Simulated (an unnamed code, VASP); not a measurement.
# TePtSe (2H PtSeTe monolayer): VASP beside the unnamed code

Aim: how closely do two programs agree when they are given the same cell, functional and k mesh? The structure shown is the start of the unnamed-code relaxation below; VASP solves that cell, so the two are compared at the walk's first step.

Calculated with the unnamed code; plane waves, with VASP 6.6.1 beside it; PBE.

## (1) The starting structure

The cell holds 3 atoms: 1 Pt, 1 Se and 1 Te. Cell: a = 3.763 Å, b = 3.763 Å, c = 16.430 Å, α = 90.0°, β = 90.0°, γ = 120.0°. As first built, before any earlier steps moved the atoms or strained the cell (in the runner's words): own sheet built from covalent radii; start for a relaxation. Vacuum lies along c.

## (2) the unnamed code: relaxation, PBE

The unnamed code runs on its default PAW (the set named soft_2) files.

The two programs are compared at the cell with which this relaxation starts, whose forces are those of its first step.

File input.yaml:

```yaml
crystal:
  lattice:
    - [3.7633259166, 0.0, 0.0]
    - [-1.8816629583, 3.2591358465, 0.0]
    - [0.0, 0.0, 16.43]
  atoms:
    - { symbol: Pt, position: [0.0, 0.0, 0.502428145] }
    - { symbol: Se, position: [0.3333333333, 0.6666666667, 0.5910608545] }
    - { symbol: Te, position: [0.3333333333, 0.6666666667, 0.4065110006] }
kpoints:
  mp_grid: { grid: [7, 7, 1] }
scf:
  occupations: { method: fermi_dirac, width: 0.05 }
  max_iter: 100
hamiltonian:
  xc: pbe
relax:
  adjacent_minimum: "off"
  f_tol: 0.01
  max_steps: 60
  cell: { fix: [c, alpha, beta] }
```

The run is started by

```
$ dft run input.yaml --threads 4 --pin off --max-ram 10240MiB --backend cpu --events-out ev --progress --plain --runs-dir out
```

Numbers of over 12 decimals in the logs are rounded to 6 here.

The log of the run:

```text
Engine: dft, aarch64-unknown-linux-gnu
Pseudopotentials: kind: paw
Pseudopotential: Pt, paw, valence charge 18, recommended cutoff 420 eV (normal), Pt.paw
Pseudopotential: Se, paw, valence charge 16, recommended cutoff 420 eV (normal), Se.paw
Pseudopotential: Te, paw, valence charge 16, recommended cutoff 420 eV (normal), Te.paw
Functional definition: PBE
  parameter kappa = 0.804
  parameter beta = 0.066725
  exchange = pbe_x(kappa = kappa, mu = beta*pi^2/3)
  correlation = pbe_c(beta = beta)
Crystal: 3 atoms, lattice volume = 201.517 Å³
Basis set: ecut = 420 eV, 3931 PW (Γ), exchange–correlation on 54×54×240 points (8 copies of the dense FFT grid, shifted against one another)
Bands: 30, of which v1, the nominal top of the filled ones, is band 25 counted from 1 (24 counted from 0)
Symmetry: 6 space group operations
Space group: P3m1 (ITA 156), of the structure as read, at distance tolerance 5.9e-5 Å
k-points: 8 of 49 (time reversal used)
Non-local potential: Pt, projectors of the file, l = 0: 3, l = 1: 2, l = 2: 2, l = 3: 1
Non-local potential: Se, projectors of the file, l = 0: 2, l = 1: 2, l = 2: 3, l = 3: 1
Non-local potential: Te, projectors of the file, l = 0: 2, l = 1: 2, l = 2: 2, l = 3: 2
PAW form: soft (Blöchl's): semilocal exchange-correlation on the pseudo side does not see the compensation charge
PAW one-centre angular grid: Pt, 590 points (default); XC on 64 Gauss nodes
PAW one-centre angular grid: Se, 590 points (default); XC on 64 Gauss nodes
PAW one-centre angular grid: Te, 590 points (default); XC on 64 Gauss nodes
Initial density: superposition of atomic densities (neutral atoms: chi_scale 0, normalization atom), corrected by the library's trained network
Initial wavefunctions: pseudopotential atomic-orbital guess
Functional: x = pbe(κ = 0.804, μ = 0.219515), c = pbe(β = 0.066725)
SCF iter   1: F=—  HF=-24972.053363 eV  |F-HF|=—  |Δ(HF+E_count)|=         —  Δρ=2.86e-3  dr2=1.10e-2  ethr=1.77e-3  ⟨swp⟩=8.5  Hψ=1117  notcnv=0
preconditioner: auto → LDOS  [insulator: Δε(μ)=0.357 eV  Ē_g=8.377 eV  σ=0.050 eV  W_gap=0.87  n_scr=40 (ndim 8)  ℏωp=12.3 eV  f_vac=0.610  D(μ)=1.57/eV (n_scr^D=6)  ε∞_Penn≈3.1  β→1.0]
SCF iter   2: F=—  HF=-24972.054025 eV  |F-HF|=—  |Δ(HF+E_count)|=   6.61e-4  Δρ=8.59e-4  dr2=1.52e-3  ethr=2.21e-5  ⟨swp⟩=2.8  Hψ=540  notcnv=0
SCF iter   3: F=—  HF=-24972.053811 eV  |F-HF|=—  |Δ(HF+E_count)|=   2.14e-4  Δρ=2.99e-4  dr2=2.81e-4  ethr=3.03e-6  ⟨swp⟩=2.0  Hψ=463  notcnv=0
SCF iter   4: F=—  HF=-24972.053750 eV  |F-HF|=—  |Δ(HF+E_count)|=   6.15e-5  Δρ=6.55e-5  dr2=1.30e-5  ethr=5.62e-7  ⟨swp⟩=3.0  Hψ=556  notcnv=0
SCF iter   5: F=—  HF=-24972.053778 eV  |F-HF|=—  |Δ(HF+E_count)|=   2.86e-5  Δρ=1.62e-5  dr2=8.32e-7  ethr=2.60e-8  ⟨swp⟩=2.0  Hψ=367  notcnv=0
SCF iter   6: F=—  HF=-24972.053779 eV  |F-HF|=—  |Δ(HF+E_count)|=   4.75e-7  Δρ=6.07e-6  dr2=1.25e-7  ethr=2.00e-10  ⟨swp⟩=5.9  Hψ=983  notcnv=0
SCF iter   7: F=-24972.053779 eV  HF=-24972.053779 eV  |F-HF|=1.65e-9  |Δ(HF+E_count)|=   8.54e-8  Δρ=2.11e-6  dr2=1.92e-8  ethr=2.00e-10  ⟨swp⟩=5.0  Hψ=813  notcnv=0
SCF 1 converged in 7 iterations: F = -24972.053779 eV  dr2 = 1.92e-8
  greatest PAW one-centre occupation: 1.000 electrons in one spin orbital (limit 2), on the Pt atom at site 0 (counted from 0), in its partial waves of l = 0
relax step   1: F+E_penalty+E_count = -24972.05377862 eV  Δ(F+E_penalty+E_count) = +0.000e0 eV  max|allowed force component| = 1.352e-1 eV/Å  Δτ_max = 0.0000 Å  P = +0.004 GPa  Ω = 201.517 Å³  fix = [c, alpha, beta]  reactions: c -0.208 GPa  (7 SCF iters, dr2 threshold 1.00e-7 eV, accepted)
[...]
relax step   2: F+E_penalty+E_count = -24972.05630577 eV  Δ(F+E_penalty+E_count) = -2.527e-3 eV  max|allowed force component| = 1.508e-1 eV/Å  Δτ_max = 0.0397 Å  P = +0.336 GPa  Ω = 203.974 Å³  energy of the carried Pulay correction = -1.862e-4 eV  fix = [c, alpha, beta]  reactions: c +0.320 GPa  (6 SCF iters, dr2 threshold 3.00e-7 eV, accepted)
[...]
relax step   3: F+E_penalty+E_count = -24972.05828157 eV  Δ(F+E_penalty+E_count) = -1.976e-3 eV  max|allowed force component| = 5.404e-2 eV/Å  Δτ_max = 0.0112 Å  P = -0.049 GPa  Ω = 205.889 Å³  energy of the carried Pulay correction = -3.298e-4 eV  fix = [c, alpha, beta]  reactions: c -0.069 GPa  (5 SCF iters, dr2 threshold 3.00e-7 eV, accepted)
[...]
relax step   4: F+E_penalty+E_count = -24972.05858496 eV  Δ(F+E_penalty+E_count) = -3.034e-4 eV  max|allowed force component| = 1.291e-2 eV/Å  Δτ_max = 0.0046 Å  P = +0.009 GPa  Ω = 205.571 Å³  energy of the carried Pulay correction = -3.060e-4 eV  fix = [c, alpha, beta]  reactions: c -0.001 GPa  (4 SCF iters, dr2 threshold 1.83e-7 eV, accepted)
[...]
relax step   5: F+E_penalty+E_count = -24972.05859525 eV  Δ(F+E_penalty+E_count) = -1.029e-5 eV  max|allowed force component| = 2.181e-3 eV/Å  Δτ_max = 0.0011 Å  P = +0.003 GPa  Ω = 205.626 Å³  energy of the carried Pulay correction = -3.101e-4 eV  fix = [c, alpha, beta]  reactions: c -0.001 GPa  (4 SCF iters, dr2 threshold 1.04e-8 eV, accepted)
[...]
relax step   6: F+E_penalty+E_count = -24972.05888440 eV  Δ(F+E_penalty+E_count) = -2.892e-4 eV  max|allowed force component| = 2.127e-3 eV/Å  Δτ_max = 0.0000 Å  P = +0.002 GPa  Ω = 205.626 Å³  fix = [c, alpha, beta]  reactions: c -0.000 GPa  stress off target by 2.82e-3 GPa on what of the cell is left free  SCF on the basis re-selected at this cell (its energy is not comparable with the rows above)  (7 SCF iters)
basis re-selected at this cell: Δ(F+E_penalty+E_count) = -2.892e-4 eV, ΔP = -0.001 GPa vs the last step (what re-selecting the basis moved, of the pressure what is left beyond the Pulay correction that the steps carried, after the strain that the cell walked since its last selection, with what the two solves' SCF thresholds leave and, on support functions, any second-order correction that the steps lacked; it is no m [...]
SCF converged after 7 iterations
Free energy (F): -24972.058884 eV
Harris-Foulkes:  -24972.058884 eV  (|F-HF|=1.09e-11)
Internal energy: -24972.043834 eV  (E = F + TS)
E sigma→0 (E₀):  -24972.051359 eV
Entropy (-TS):   -0.015051 eV (-5.017 meV/atom)
Fermi energy:    1.545568 eV
--- Per-component energies (eV) ---
  E_band       = -1421.405428
  E_kinetic    = 935.194744
  E_local      = -31908.368873  (includes V_loc(G=0)·N_el)
  E_nonlocal   = -704.638696
  E_hartree    = 15605.909519
  E_xc         = -488.801762
  E_vxc        = -503.122790  (∫ρ·V_xc dr)
  E_paw        = -16029.194959  (= ΣΔE_a)
  E_vpaw       = -452.288526  (= ΣTr[D̂ρ^β])
  E_aug_tail   = -0.000589  (compensation charges beyond the density's cutoff)
  E_ewald      = 7617.856782
  E_smearing   = -0.015051  (= −TS)
  E_closure    = 0.000000  (closes the sum)
  Σ components = -24972.058884   (vs F -24972.058884, Δ=0.00e0)
--- Forces (eV/Å), atoms counted from 1 ---
  atom   1  Pt    -0.00000000     0.00000000     0.00197957
  atom   2  Se     0.00000000     0.00000000     0.00014731
  atom   3  Te     0.00000000    -0.00000000    -0.00212715
  max |Σ_I F_I| component: 2.68e-7 eV/Å
--- Stress (GPa, compression-positive) ---
        0.002824       0.000000      -0.000000
        0.000000       0.002824      -0.000000
       -0.000000      -0.000000      -0.000106
  P = ⅓ Tr σ = 0.0018 GPa (0.018 kbar)
--- Relaxed structure (5 steps of the walk, 5 accepted, 1 SCFs on fresh bases) ---
  F+E_penalty+E_count = -24972.05888440 eV   max|allowed force component| = 2.127e-3 eV/Å   (the final SCF, on the basis selected at the relaxed cell)
  cell:  # Å, volume = 205.6258 Å³
    - [3.801497, 0, 0]
    - [-1.900749, 3.292193, 0]
    - [0, 0, 16.43]
  atoms:
    - { symbol: Pt, position: [0, -3.700743415524894e-17, 0.501371] }
    - { symbol: Se, position: [0.333333, 0.666667, 0.589771] }
    - { symbol: Te, position: [0.333333, 0.666667, 0.408858] }
```

It took 11 s on 4 threads of Arm Neoverse N1, shared host; peak memory 0.55 GiB.

## (3) VASP: single point, PBE, start cell

The same cell, functional, mesh and smearing now go to VASP, with its own data sets.

Lines of VASP's logs that name or quote its potential files are left out.

File INCAR:

```
SYSTEM = TePtSe
PREC = Accurate
ENCUT = 400
EDIFF = 1E-06
NELM = 120
ISMEAR = -1
SIGMA = 0.05
LREAL = .FALSE.
ALGO = Normal
GGA = PE
NBANDS = 17
LASPH = .TRUE.
LORBIT = 11
LWAVE = .FALSE.
LCHARG = .FALSE.
ISIF = 2
GGA_COMPAT = .FALSE.
```

File POSCAR:

```
TePtSe
1.0
    3.7633260000      0.0000000000      0.0000000000
   -1.8816630000      3.2591360000      0.0000000000
    0.0000000000      0.0000000000     16.4300000000
Pt Se Te
1 1 1
Direct
    0.0000000000      0.0000000000      0.5024281193
    0.3333332822      0.6666665644      0.5910608643
    0.3333332822      0.6666665644      0.4065110164
```

File KPOINTS:

```
Automatic mesh
0
Gamma
7 7 1
0 0 0
```

The projector-augmented-wave data sets are Pt, Se and Te (PBE family, release 64).

The run is started by

```
$ mpirun -np 1 vasp_std
```

The log of the run:

```text
[banner, memory and clock lines left out]
running    1 mpi-ranks, on    1 nodes
 distrk:  each k-point on    1 cores,    1 groups
 distr:  one band on    1 cores,    1 groups

 POSCAR found type information on POSCAR PtSeTe
 POSCAR found :  3 types and       3 ions
 LDA part: xc-table for (Slater+PW92), standard interpolation
 POSCAR, INCAR and KPOINTS ok, starting setup
 FFT: planning ... GRIDC
 FFT: planning ... GRID_SOFT
 FFT: planning ... GRID
 WAVECAR not read
 entering main loop
       N       E                     dE             d eps       ncg     rms          rms(c)
DAV:   1     0.132115492081E+03    0.13212E+03   -0.68932E+03   272   0.798E+02
DAV:   2    -0.188804517719E+01   -0.13400E+03   -0.12878E+03   397   0.159E+02
DAV:   3    -0.130520711608E+02   -0.11164E+02   -0.10999E+02   300   0.539E+01
DAV:   4    -0.132952568759E+02   -0.24319E+00   -0.24306E+00   413   0.889E+00
DAV:   5    -0.132977708828E+02   -0.25140E-02   -0.25140E-02   382   0.823E-01    0.124E+01
DAV:   6    -0.129371737888E+02    0.36060E+00   -0.36604E+00   353   0.136E+01    0.833E+00
DAV:   7    -0.128842579227E+02    0.52916E-01   -0.26093E+00   319   0.101E+01    0.339E+00
DAV:   8    -0.127610283793E+02    0.12323E+00   -0.55527E-01   324   0.483E+00    0.347E-01
DAV:   9    -0.127616368655E+02   -0.60849E-03   -0.48601E-02   308   0.144E+00    0.447E-01
DAV:  10    -0.127615801495E+02    0.56716E-04   -0.19918E-03   381   0.272E-01    0.337E-01
DAV:  11    -0.127612289121E+02    0.35124E-03   -0.10414E-03   341   0.221E-01    0.174E-01
DAV:  12    -0.127611804882E+02    0.48424E-04   -0.14593E-04   352   0.694E-02    0.829E-02
DAV:  13    -0.127611567834E+02    0.23705E-04   -0.31865E-05   331   0.313E-02    0.399E-02
DAV:  14    -0.127611500937E+02    0.66897E-05   -0.18585E-05   324   0.182E-02    0.106E-02
DAV:  15    -0.127611587253E+02   -0.86316E-05   -0.20141E-05   284   0.233E-02    0.142E-02
DAV:  16    -0.127611686898E+02   -0.99646E-05   -0.22404E-06   290   0.868E-03    0.929E-03
DAV:  17    -0.127611811217E+02   -0.12432E-04   -0.10403E-06   244   0.444E-03    0.221E-03
DAV:  18    -0.127611910143E+02   -0.98927E-05   -0.25636E-07   262   0.227E-03    0.772E-04
DAV:  19    -0.127611982990E+02   -0.72847E-05   -0.26950E-07   253   0.151E-03    0.267E-03
DAV:  20    -0.127612016534E+02   -0.33544E-05   -0.88806E-08   261   0.124E-03    0.991E-04
DAV:  21    -0.127612023694E+02   -0.71603E-06   -0.20189E-08   277   0.575E-04
   1 F= -.12761202E+02 E0= -.12753502E+02  d E =-.154016E-01
```

OUTCAR, selected parts (step 3):

```text
ion  position               nearest neighbor table
   1  0.000  0.000  0.502-   2 2.62   2 2.62   2 2.62   3 2.68   3 2.68   3 2.68
   2  0.333  0.667  0.591-   1 2.62   1 2.62   1 2.62   3 3.03
   3  0.333  0.667  0.407-   1 2.68   1 2.68   1 2.68   2 3.03

  LATTYP: Found a hexagonal cell.
 ALAT       =     3.7633260000
 C/A-ratio  =     4.3658189591

 Subroutine GETGRP returns: Found  6 space group operations
 (whereof  6 operations were pure point group operations)

The static configuration has the point symmetry C_3v.

 Found      8 irreducible k-points:

   k-points           NKPTS =      8   k-points in BZ     NKDIM =      8   number of bands    NBANDS=     17

   dimension x,y,z NGX =    28 NGY =   28 NGZ =  108
   dimension x,y,z NGXF=    56 NGYF=   56 NGZF=  216

   ENCUT  =  400.0 eV  29.40 Ry    5.42 a.u.   6.14  6.14 26.79*2*pi/ulx,y,z

   NELECT =      22.0000    total number of electrons

 k-points in reciprocal lattice and weights: Automatic mesh
   0.00000000  0.00000000  0.00000000       0.020
   0.14285714  0.00000000  0.00000000       0.122
   0.28571429  0.00000000  0.00000000       0.122
   0.42857143 -0.00000000  0.00000000       0.122
   0.14285714  0.14285714  0.00000000       0.122
   0.28571429  0.14285714  0.00000000       0.245
   0.42857143  0.14285714  0.00000000       0.122
   0.28571429  0.28571429  0.00000000       0.122

 average (electrostatic) potential at core
       1 -74.9030       2 -59.5187       3 -95.9347

 E-fermi :  -0.3204

 k-point     1 :       0.0000    0.0000    0.0000
  band No.  band energies     occupation
    ...
      5      -5.1089      2.00000
      6      -4.5459      2.00000
      7      -4.5459      2.00000
      8      -3.0980      2.00000
      9      -1.7329      2.00000
     10       0.0791      0.00068
     11       0.0791      0.00068
     12       0.8005      0.00000
     13       0.8005      0.00000
     14       2.1786      0.00000
    ...

 k-point     2 :       0.1429    0.0000    0.0000
  band No.  band energies     occupation
    ...
      6      -4.7063      2.00000
      7      -4.6871      2.00000
      8      -3.2537      2.00000
      9      -1.6043      2.00000
     10      -0.5786      1.98863
     11      -0.2211      0.24137
     12      -0.1378      0.05060
     13       0.6552      0.00000
     14       3.0550      0.00000
     15       3.7857      0.00000
    ...

 k-point     3 :       0.2857    0.0000    0.0000
  band No.  band energies     occupation
    ...
      7      -4.4566      2.00000
      8      -3.6791      2.00000
      9      -2.2562      2.00000
     10      -1.5146      2.00000
     11      -0.9948      2.00000
     12      -0.1999      0.16497
     13       0.7721      0.00000
     14       3.2348      0.00000
     15       4.1642      0.00000
     16       4.9571      0.00000
    ...

  Total        0.0774790      0.0774790     -0.3311845      0.0000000     -0.0000000      0.0000000
  in kB        0.6160027      0.6160027     -2.6331079      0.0000000     -0.0000000      0.0000000
  external PRESSURE =      -0.4670341 kB  Pullay stress =       0.0000000 kB

  energy-cutoff  :      400.00
  volume of cell :      201.52
      direct lattice vectors                 reciprocal lattice vectors
     3.763326000  0.000000000  0.000000000     0.265722396  0.153414893  0.000000000
    -1.881663000  3.259136000  0.000000000     0.000000000  0.306829786  0.000000000
     0.000000000  0.000000000 16.430000000     0.000000000  0.000000000  0.060864273

 POSITION                                       TOTAL-FORCE (eV/Angst)
 -----------------------------------------------------------------------------------
      0.00000      0.00000      8.25489        -0.000000      0.000000     -0.127299
      0.00000      2.17276      9.71113        -0.000000      0.000000     -0.034727
      0.00000      2.17276      6.67898         0.000000     -0.000000      0.162025
 -----------------------------------------------------------------------------------
    total drift:                                0.000000      0.000208     -0.000119

  FREE ENERGIE OF THE ION-ELECTRON SYSTEM (eV)
  ---------------------------------------------------
  free  energy   TOTEN  =       -12.7612023694 eV

  energy  without entropy=      -12.7458007236  energy(sigma->0) =      -12.75350155

 total charge
# of ion       s       p       d       tot
------------------------------------------
    1        0.630   0.576   8.094   9.300
    2        1.494   2.162   0.049   3.705
    3        1.400   1.829   0.068   3.296
--------------------------------------------------
tot          3.524   4.567   8.211  16.302

[... 3 further parts left out ...]
```

## (4) Comparison

Known differences besides the potentials themselves: the data sets hold 50 valence electrons in the unnamed code (on its default PAW (the set named soft_2) files) and 22 in VASP; the cutoff is 420 eV in the unnamed code and 400 eV in VASP. Total energies have different zeros and are not compared.

Forces (eV/Å; atoms numbered as in POSCAR):

```
atom       unnamed x, y, z          VASP x, y, z
 Pt1  0.000, 0.000, -0.106  0.000, 0.000, -0.127
 Se2  0.000, 0.000, -0.030  0.000, 0.000, -0.035
 Te3   0.000, 0.000, 0.135   0.000, 0.000, 0.162
```

The forces differ by 12 meV/Å r.m.s., which is 16.7 % of the r.m.s. force of 0.070 eV/Å (both taken over all components). Where the cell holds vacuum, a pressure given here is an average over it and none of the material.

## (5) Outcome

* r.m.s. force difference (single point, PBE, start cell): 12 meV/Å

What this shows: The r.m.s. force difference is 12 meV/Å (single point, PBE, start cell), at about the 12 meV/Å picked in this series as the mark of a large difference. The data sets hold unlike numbers of valence electrons (50 in the unnamed code and 22 in VASP), so part of the differences may come from the potentials. Such differences can come from data sets, numerical settings and the points named under the comparisons, not from the functional's error against experiment.

[Lines on the potential files, build, host, timing and source positions are cut from VASP's logs without a mark.]

[Logs are printed without paths, hosts, clocks, repeated set-up lines and the standing remarks that a program may print on its own settings, such as how far it seeks lower states.]

[Hosts, paths, dates, database ids (printed as entryN), source tags and the programs' standing remarks are cut or masked in the printed files.]

[VASP runs that did not converge can be left out without a line of their own.]
